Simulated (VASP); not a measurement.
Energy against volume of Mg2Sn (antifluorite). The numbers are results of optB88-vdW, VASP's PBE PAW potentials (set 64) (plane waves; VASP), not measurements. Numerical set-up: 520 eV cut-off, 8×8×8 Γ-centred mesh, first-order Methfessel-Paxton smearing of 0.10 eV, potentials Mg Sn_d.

```
V (Å³/atom)  E (eV/atom)
-----------  -----------
24.335          -0.38476
25.112          -0.39522
25.888          -0.39844
26.665          -0.39551
```

### Question
Fit these four points and predict the energy of the run at 27.442 Å³/atom.

### Answer
A cubic in V^(−2/3), the third-order Birch-Murnaghan form, passes through the four points with V0 = 25.89 Å³/atom and B0 = 42 GPa, and gives -0.3873 eV/atom there. The run gave -0.3873 eV/atom, +0.0 meV/atom from the fit; all five points give B0 = 42 GPa.

The compound is Mg2Sn in the antifluorite structure. It was relaxed first.
